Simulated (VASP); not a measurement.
MgSe (relaxed from the zinc blende structure, space group F-43m) relaxed at rising pressure, in one space group throughout; other phases were not tried. The pressures are those reached. Calculation: PBEsol GGA, VASP's PBE PAW potentials (set 64) (plane waves; VASP).

| P (GPa) | V (Å³/atom) | k-mesh |
|---|---|---|
| 0.03 | 26.144 | 8×8×8 |
| 5.01 | 23.973 | 8×8×8 |
| 9.98 | 22.466 | 8×8×8 |
| 19.97 | 20.382 | 8×8×8 |
| 29.97 | 18.945 | 9×9×9 |

A change of mesh leaves a small step in the series.

Problem. Fit an equation of state and predict the volume at 44.86 GPa.

Solution. Least squares on the third-order Birch-Murnaghan form, P = (3B0/2)(y⁷ − y⁵)[1 + (3/4)(B′ − 4)(y² − 1)] with y = (V0/V)^(1/3), gives V0 = 26.158 Å³/atom, B0 = 48 GPa and B′ = 4.1, and so 17.419 Å³/atom. The run gave 17.411 Å³/atom, -0.0 % from the fit.

Pressures at which the relaxation failed are left out.

The structure was generated: MgSe was put into the zinc blende type (F-43m), which need not be its known phase.
